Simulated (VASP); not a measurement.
Consider the following.

```xyz
3
Lattice="4.0662 0.0000 0.0000 -2.0331 3.5215 0.0000 0.0000 0.0000 7.0906" Properties=species:S:1:pos:R:3 pbc="T T T"
Fe     0.0000     0.0000     0.0000
I      0.0000     2.3476     1.6107
I      2.0331     1.1738     5.4799
```

These are LDA (Ceperley-Alder, Perdew-Zunger), VASP's LDA PAW potentials (set 64) (plane waves; VASP) values and carry that method's errors. Settings: 300 eV cut-off, 6×6×3 Γ-centred mesh, Gaussian smearing of 0.14 eV, potentials Fe I.

At this cut-off the stress carries a Pulay error, which pulls relaxed volumes low. Energy and stress use the plane-wave basis of the starting cell. The run has a spin-polarised start, with one Fe per cell, so only ferromagnetic order is possible, and no Hubbard U.

The ions, cell shape and volume are relaxed. Which structure does the run end with?

```xyz
3
Lattice="3.8151 0.0000 0.0000 -1.9075 3.3040 0.0000 0.0000 0.0000 6.5670" Properties=species:S:1:pos:R:3 pbc="T T T"
Fe     0.0000     0.0000     0.0000
I      0.0000     2.2026     1.5886
I      1.9075     1.1013     4.9784
```
Space group P-3m1 (164), at a tolerance of 0.03 Å. The cell ends with 3.74 μB, on the sites 3.14 0.16 0.16 μB. This state is a ferromagnetic metal, whereas real FeI2 is an antiferromagnetic insulator, so the relaxed cell belongs to the LDA state and not to the real ground state.

How do energy and volume change from the first to the last step?

The energy (σ→0) changes by -80.5 meV/atom and the volume by -18.5 %, in 16 ionic steps.

```tsv
step	E(σ→0) (eV)	max force (eV/Å)	pressure (GPa)	volume (Å³)
1	-12.9551	0.519	-4.47	101.53
2	-13.1520	0.360	0.12	88.27
3	-13.1530	0.322	-0.11	88.89
4	-13.1674	0.235	-0.08	88.12
5	-13.1783	0.105	-0.05	86.94
6	-13.1788	0.085	-0.09	86.75
7	-13.1812	0.081	-0.08	86.37
8	-13.1881	0.068	-0.06	85.25
9	-13.1961	0.027	0.03	82.99
10	-13.1963	0.003	0.10	82.18
11	-13.1964	0.012	0.10	82.47
12	-13.1964	0.014	0.12	82.56
13	-13.1963	0.021	0.06	82.77
14	-13.1964	0.019	0.04	82.64
15	-13.1965	0.015	-0.15	83.03
16	-13.1965	0.006	-0.02	82.78
```

The structure comes from a computed database's FeI2 entry (P-3m1); how it stands against other phases isn't given here. This run relaxes it. Symmetry was kept, so distortions that lower it aren't found. The k-mesh is coarse (spacing up to 0.32 per Å, 2π included), so the numbers may not be converged in it. The run is one of a series of settings (EDIFFG = -0.01, IBRION = 2, ISIF = 3, NSW = 50 against the base run), some of them coarse on purpose.
